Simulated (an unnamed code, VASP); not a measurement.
**Two plane-wave programs on AsAu3**

INCAR

```
SYSTEM = AsAu3
  PREC = Accurate
  ENCUT = 600
  EDIFF = 1E-6
  ISMEAR = -1
  SIGMA = 0.03
  LREAL = .FALSE.
  LASPH = .TRUE.
  NELM = 100
  ALGO = Normal
  ISIF = 3
  LWAVE = .FALSE.
  LCHARG = .FALSE.
  GGA = PE
  IBRION = 2
  NSW = 100
  EDIFFG = -0.005
```

Contents of KPOINTS:

```
regular mesh
0
G
  9 9 9
  0 0 0
```

POSCAR

```
AsAu3
1.0
    0.0000000000      3.2003568735      3.2003568735
    3.2003568735      0.0000000000      3.2003568735
    3.2003568735      3.2003568735      0.0000000000
As Au
1 3
Direct
    0.0000000000      0.0000000000      0.0000000000
    0.5000000000      0.5000000000      0.5000000000
    0.2500000000      0.2500000000      0.2500000000
    0.7500000000      0.7500000000      0.7500000000
```

Input for the unnamed code:

```yaml
crystal:
  lattice:
    - [0.0, 3.2003568735, 3.2003568735]
    - [3.2003568735, 0.0, 3.2003568735]
    - [3.2003568735, 3.2003568735, 0.0]
  atoms:
    - { symbol: As, position: [0.0, 0.0, 0.0] }
    - { symbol: Au, position: [0.5, 0.5, 0.5] }
    - { symbol: Au, position: [0.25, 0.25, 0.25] }
    - { symbol: Au, position: [0.75, 0.75, 0.75] }
kpoints:
  mp_grid: { grid: [9, 9, 9] }
scf:
  occupations: { method: fermi_dirac, width: 0.03 }
hamiltonian:
  xc: pbe
  pseudopotentials: { kind: paw }
output:
  forces: true
  stress: true
  write_density: true
  write_potential: true
  elf: true
  volumetric_format: npy
relax:
  f_tol: 0.005
  max_steps: 80
  cell: {}
```

Alike in both runs: task relaxation of cell and atoms; functional PBE; k mesh 9 × 9 × 9; occupations fermi-dirac, width 0.03 eV; no spin polarisation.

|  | VASP | unnamed code |
| --- | --- | --- |
| version | VASP 6.6.1 | unnamed code |
| potentials or method | VASP PAW PBE potentials, release 64 (As, Au) | PAW with the unnamed code's default frozen-core files, scalar-relativistic |
| plane-wave cutoff (eV) | 600 | 420 |
| valence electrons in the cell | 38 | 72 |

```csv
,VASP,unnamed code,unnamed code less VASP
relaxed volume (Å³/atom),18.51,18.54,+0.026
relaxed cell length with the largest relative difference (Å),4.713,4.716,+0.0023
energy change over the relaxation (meV/atom),-118,-121,-2.4
```

The two sets of potentials don't hold the same shells in valence.

The runs have no spin-orbit coupling, so splittings on Au are missing.

Time and hardware:

|  | unnamed code | VASP |
| --- | --- | --- |
| wall time | 13 s | not given |
| run on | 1 thread | 1 core |
| processor | not recorded | Intel Xeon Platinum 8488C (Sapphire Rapids) |
| launch command | `dft run input.yaml --threads 1 --pin off --max-ram 3072MiB --backend cpu --events-out ev --progress --plain --runs-dir out` | `mpirun -np 1 vasp_std > vasp.out` |

Each time is that of a single run on a shared host, so it is rough. The unnamed code's time covers its whole relaxation, of 5 steps. The unnamed code was a development build. These times show the scale of the cost.
